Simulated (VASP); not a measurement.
## CoSi: how numerical settings change the zone-centre modes

Aim: test the modes of CoSi against the numerical settings. The starting structure is a cell with measured lattice constants from the literature and the atomic positions of a computed structure of the Materials Project.

Calculated with VASP 6.6.1; Kohn-Sham DFT with plane waves and PAW; LDA+U (Co d 3.32 eV).

## 1. Starting point

The structure is cubic, space group P2_13 (No. 198). The conventional cell has a = 4.441 Å, b = 4.441 Å, c = 4.441 Å, α = 90.00°, β = 90.00°, γ = 90.00°. Nearest to Co lie 7 Si at 2.33 to 2.43 Å. Si has 7 Co at 2.33 to 2.43 Å nearest. Farther neighbours are not listed.

## 2. Reference modes

The cell comes from a relaxation at this level, not shown (79.78 Å³).

The input, INCAR:

```
SYSTEM = CoSi
PREC = Accurate
ENCUT = 450
EDIFF = 1E-08
NELM = 100
ISMEAR = 0
SIGMA = 0.05
LREAL = .FALSE.
ALGO = Normal
GGA = CA
NBANDS = 43
ISPIN = 2
MAGMOM = 2 2 2 2 0 0 0 0
LDAU = .TRUE.
LDAUTYPE = 2
LDAUL = 2 -1
LDAUU = 3.32 0
LDAUJ = 0 0
LDAUPRINT = 1
LASPH = .TRUE.
LMAXMIX = 4
LORBIT = 11
LWAVE = .FALSE.
LCHARG = .FALSE.
KPAR = 8
IBRION = 6
NFREE = 2
POTIM = 0.015
NSW = 1
ISIF = 2
```

The input, POSCAR:

```
CoSi
1.0
    4.3049472914      0.0000000000      0.0000000000
    0.0000000000      4.3049472914      0.0000000000
    0.0000000000      0.0000000000      4.3049472914
Co Si
4 4
Direct
    0.1453488577      0.1453488577      0.1453488577
    0.3546511423      0.8546511423      0.6453488577
    0.6453488577      0.3546511423      0.8546511423
    0.8546511423      0.6453488577      0.3546511423
    0.8428112300      0.8428112300      0.8428112300
    0.6571887700      0.1571887700      0.3428112300
    0.3428112300      0.6571887700      0.1571887700
    0.1571887700      0.3428112300      0.6571887700
```

The input, KPOINTS:

```
Automatic mesh
0
Gamma
6 6 6
0 0 0
```

PAW data sets: Co and Si (LDA family, release 64).

Launch:

```console
> mpirun -np 8 vasp_std
```

What it wrote:

```text
[banner, memory and clock lines left out]
running    8 mpi-ranks, on    1 nodes
 distrk:  each k-point on    1 cores,    8 groups
 distr:  one band on    1 cores,    1 groups

 POSCAR found type information on POSCAR CoSi
 POSCAR found :  2 types and       8 ions
|                                                                             |
|           W    W    AA    RRRRR   N    N  II  N    N   GGGG   !!!           |
|           W    W   A  A   R    R  NN   N  II  NN   N  G    G  !!!           |
|           W    W  A    A  R    R  N N  N  II  N N  N  G       !!!           |
|           W WW W  AAAAAA  RRRRR   N  N N  II  N  N N  G  GGG   !            |
|           WW  WW  A    A  R   R   N   NN  II  N   NN  G    G                |
|           W    W  A    A  R    R  N    N  II  N    N   GGGG   !!!           |
|                                                                             |
|     For optimal performance we recommend to set                             |
|       NCORE = 2 up to number-of-cores-per-socket                            |
|     NCORE specifies how many cores store one orbital (NPAR=cpu/NCORE).      |
|     This setting can greatly improve the performance of VASP for DFT.       |
|     The default, NCORE=1 might be grossly inefficient on modern             |
|     multi-core architectures or massively parallel machines. Do your        |
|     Unfortunately you need to use the default for GW and RPA                |
|     calculations (for HF NCORE is supported but not extensively tested      |
|     yet).                                                                   |
|                                                                             |

 LDA part: xc-table for (Slater(with rela. corr.)+CA(PZ))
 , standard interpolation
 POSCAR, INCAR and KPOINTS ok, starting setup
 FFT: planning ... GRIDC
 FFT: planning ... GRID_SOFT
 FFT: planning ... GRID
 WAVECAR not read
 entering main loop
       N       E                     dE             d eps       ncg     rms          rms(c)
DAV:   1     0.352308619868E+03    0.35231E+03   -0.19231E+04  4128   0.128E+03
DAV:   2    -0.209732475460E+02   -0.37328E+03   -0.34625E+03  4139   0.307E+02
DAV:   3    -0.525213771754E+02   -0.31548E+02   -0.29723E+02  4653   0.107E+02
DAV:   4    -0.534437143310E+02   -0.92234E+00   -0.91643E+00  4994   0.177E+01
DAV:   5    -0.534732502797E+02   -0.29536E-01   -0.29522E-01  5119   0.285E+00    0.323E+01
DAV:   6    -0.573295356357E+02   -0.38563E+01   -0.39878E+01  4927   0.968E+01    0.217E+01
DAV:   7    -0.510785538611E+02    0.62510E+01   -0.22724E+01  4749   0.745E+01    0.921E+00
DAV:   8    -0.512013952986E+02   -0.12284E+00   -0.16429E+00  6079   0.888E+00    0.373E+00
DAV:   9    -0.511846436517E+02    0.16752E-01   -0.19484E-01  5356   0.421E+00    0.133E+00
DAV:  10    -0.511866734273E+02   -0.20298E-02   -0.20517E-02  5369   0.124E+00    0.592E-01
DAV:  11    -0.511874089026E+02   -0.73548E-03   -0.36454E-03  5540   0.569E-01    0.211E-01
DAV:  12    -0.511876881895E+02   -0.27929E-03   -0.95707E-04  4760   0.292E-01    0.110E-01
DAV:  13    -0.511877095099E+02   -0.21320E-04   -0.49925E-05  5772   0.531E-02    0.487E-02
DAV:  14    -0.511877100114E+02   -0.50147E-06   -0.14830E-05  4875   0.267E-02    0.193E-02
DAV:  15    -0.511877094059E+02    0.60555E-06   -0.30782E-06  5073   0.150E-02    0.572E-03
DAV:  16    -0.511877095973E+02   -0.19145E-06   -0.61522E-07  4732   0.932E-03    0.312E-03
DAV:  17    -0.511877096476E+02   -0.50308E-07   -0.93604E-08  5186   0.278E-03    0.142E-03
DAV:  18    -0.511877096681E+02   -0.20514E-07   -0.43040E-08  3962   0.226E-03    0.654E-04
DAV:  19    -0.511877096703E+02   -0.22078E-08   -0.13916E-08  2430   0.104E-03
   1 F= -.51187710E+02 E0= -.51187068E+02  d E =-.128340E-02  mag=    -0.0000
[...]
2 F= -.51186155E+02 E0= -.51185522E+02  d E =-.126623E-02  mag=     0.0000
[...]
3 F= -.51186147E+02 E0= -.51185511E+02  d E =-.127163E-02  mag=    -0.0000
[...]
4 F= -.51186242E+02 E0= -.51185612E+02  d E =-.126097E-02  mag=    -0.0000
 Finite differences progress:
  Degree of freedom:   2/  2
  Displacement:        1/  2
  Total:               3/  4
 bond charge predicted
       N       E                     dE             d eps       ncg     rms          rms(c)
DAV:   1    -0.511858650329E+02    0.37740E-03   -0.11746E-01 19264   0.156E+00    0.221E-01
DAV:   2    -0.511887596010E+02   -0.28946E-02   -0.21117E-02 29496   0.218E+00    0.541E-01
DAV:   3    -0.511862832474E+02    0.24764E-02   -0.81666E-03 23773   0.177E+00    0.115E-01
DAV:   4    -0.511862391816E+02    0.44066E-04   -0.66481E-04 23638   0.206E-01    0.547E-02
DAV:   5    -0.511862471051E+02   -0.79235E-05   -0.18045E-04 25236   0.222E-01    0.540E-02
DAV:   6    -0.511862413449E+02    0.57602E-05   -0.16311E-04 23440   0.243E-01    0.427E-02
DAV:   7    -0.511862272825E+02    0.14062E-04   -0.38862E-05 23306   0.120E-01    0.134E-02
DAV:   8    -0.511862279517E+02   -0.66915E-06   -0.48244E-06 23884   0.218E-02    0.431E-03
DAV:   9    -0.511862281974E+02   -0.24569E-06   -0.25050E-06 23476   0.293E-02    0.653E-03
DAV:  10    -0.511862278415E+02    0.35585E-06   -0.98248E-07 24382   0.193E-02    0.140E-03
DAV:  11    -0.511862278420E+02   -0.46794E-09   -0.10415E-07 26650   0.331E-03    0.431E-04
DAV:  12    -0.511862278452E+02   -0.32001E-08   -0.17169E-08 12162   0.126E-03
   5 F= -.51186228E+02 E0= -.51185578E+02  d E =-.129971E-02  mag=     0.0000
 Finite differences progress:
  Degree of freedom:   2/  2
  Displacement:        2/  2
  Total:               4/  4
```

The job ended after 3 min (8 MPI ranks of Intel Xeon 6975P-C (Granite Rapids), shared host; peak memory 6.2 GiB).

Lines that name or quote the potential files are left out of all logs, and their timing lines are given in words.

(Part 1 of 3 ends here.)

[Lines on the potential files, build, host, timing and source positions are cut from VASP's logs without a mark.]

[Logs are printed without paths, hosts, clocks, repeated set-up lines and the standing remarks that a program may print on its own settings, such as how far it seeks lower states.]

[Hosts, paths, dates, database ids (printed as entryN), source tags and the programs' standing remarks are cut or masked in the printed files.]
